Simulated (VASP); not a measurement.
Level of theory: PBEsol GGA, VASP's PBE PAW potentials (set 64) (plane waves; VASP).

A VASP calculation is set up with these files.

**POSCAR**
```
NbB
3.2094950
  0.9999999790   0.0000000000   0.0000000000
 -0.4999999895   0.8660254787   0.0000000000
  0.0000000000   0.0000000000   1.8016872157
Nb B
2 2
Direct
  0.0000000000   0.0000000000   0.0000000000
  0.0000000000   0.0000000000   0.5000000000
  0.3333330000   0.6666670000   0.2500000000
  0.6666670000   0.3333330000   0.7500000000
```

INCAR:
```
# general
SYSTEM  = NbB
PREC    = Accurate
ENCUT   = 520
LREAL   = .False.
LASPH   = .True.
ICHARG  = 11

# electronic loop
EDIFF   = 1E-7
NELM    = 100
ALGO    = Normal
LMAXMIX = 4

# smearing
ISMEAR  = 0
SIGMA   = 0.05

# functional
GGA     = PS

# output
LWAVE   = .False.
LCHARG  = .False.
LORBIT  = 11
```

**KPOINTS**
```
k-points along high-symmetry lines
10
Line-mode
Reciprocal
  0.000000   0.000000   0.000000 ! GAMMA
  0.500000   0.000000   0.000000 ! M

  0.500000   0.000000   0.000000 ! M
  0.333333   0.333333   0.000000 ! K

  0.333333   0.333333   0.000000 ! K
  0.000000   0.000000   0.000000 ! GAMMA

  0.000000   0.000000   0.000000 ! GAMMA
  0.000000   0.000000   0.500000 ! A

  0.000000   0.000000   0.500000 ! A
  0.500000   0.000000   0.500000 ! L

  0.500000   0.000000   0.500000 ! L
  0.333333   0.333333   0.500000 ! H

  0.333333   0.333333   0.500000 ! H
  0.000000   0.000000   0.500000 ! A

  0.500000   0.000000   0.500000 ! L
  0.500000   0.000000   0.000000 ! M

  0.333333   0.333333   0.500000 ! H
  0.333333   0.333333   0.000000 ! K
```

POTCAR, in this order: Nb_sv B (PBE.64 set). Program: vasp_std. Read from the step before: CHGCAR.

The run wrote:

**OSZICAR**
```
       N       E                     dE             d eps       ncg     rms          rms(c)
DAV:   1     0.339354632011E+03    0.33935E+03   -0.17541E+04  3600   0.163E+03
DAV:   2    -0.859035200155E+01   -0.34794E+03   -0.33767E+03  4312   0.606E+02
DAV:   3    -0.345298158943E+02   -0.25939E+02   -0.24515E+02  6980   0.120E+02
DAV:   4    -0.357348151016E+02   -0.12050E+01   -0.11591E+01  4912   0.213E+01
DAV:   5    -0.358175726832E+02   -0.82758E-01   -0.81433E-01  6364   0.568E+00
DAV:   6    -0.358206086267E+02   -0.30359E-02   -0.28999E-02  4984   0.811E-01
DAV:   7    -0.358207789368E+02   -0.17031E-03   -0.16984E-03  6092   0.173E-01
DAV:   8    -0.358207901211E+02   -0.11184E-04   -0.11177E-04  5404   0.313E-02
DAV:   9    -0.358207906189E+02   -0.49786E-06   -0.49709E-06  4672   0.698E-03
DAV:  10    -0.358207906591E+02   -0.40176E-07   -0.41536E-07  3480   0.178E-03
   1 F= -.35820791E+02 E0= -.35818071E+02  d E =-.543983E-02
```

File OUTCAR:
```
 val. band max:        9.6156477315   @ k =   0.2222   0.2222   0.5000

 cond. band min:       9.6372187615   @ k =   0.2222   0.0000   0.5000



 k-point     1 :       0.0000    0.0000    0.0000
  band No.  band energies     occupation
      1     -45.2545      2.00000
      2     -45.1578      2.00000
      3     -21.7229      2.00000
      4     -21.1605      2.00000
      5     -21.1605      2.00000
      6     -21.0664      2.00000
      7     -21.0664      2.00000
      8     -20.8141      2.00000
      9      -0.0433      2.00000
     10       3.9309      2.00000
     11       4.1911      2.00000
     12       6.9852      2.00000
     13       7.1755      2.00000
     14       7.1755      2.00000
     15       9.7312      0.00664
     16       9.7312      0.00664
     17       9.8164      0.00000
     18       9.8164      0.00000
     19      11.9472      0.00000
     20      12.8421      0.00000

 k-point     2 :       0.0556    0.0000    0.0000
  band No.  band energies     occupation
      1     -45.2527      2.00000
      2     -45.1561      2.00000
      3     -21.7196      2.00000
      4     -21.1772      2.00000
      5     -21.1643      2.00000
      6     -21.0817      2.00000
      7     -21.0698      2.00000
      8     -20.8121      2.00000
      9       0.0263      2.00000
     10       3.8660      2.00000
     11       4.2774      2.00000
     12       7.0102      2.00000
     13       7.1746      2.00000
     14       7.2113      2.00000
     15       9.4946      1.99993
     16       9.6961      0.08506
     17       9.7275      0.00908
     18       9.8019      0.00000
     19      11.8276      0.00000
     20      12.8376      0.00000

 k-point     3 :       0.1111    0.0000    0.0000
  band No.  band energies     occupation
      1     -45.2477      2.00000
      2     -45.1513      2.00000
      3     -21.7102      2.00000
      4     -21.2249      2.00000
      5     -21.1754      2.00000
      6     -21.1254      2.00000
...
```

The density is held fixed in this step and the k-points lie only along lines, not on a mesh that samples the whole zone, so its total energy and stress have no physical meaning. NbB is a metal here: bands 15 and 16 are nearly empty at Γ but filled elsewhere on the path. The "val. band max" and "cond. band min" only mark the levels next to the Fermi level at the sampled k-points, not a band gap. That Fermi level, and so the occupations, come from the path's k-points alone; the true one has to be taken from a run on a uniform mesh.

The structure was generated: NbB was put into the NiAs type type (P6_3/mmc), which need not be its known phase. It was relaxed first, which changed the volume by -31 %.
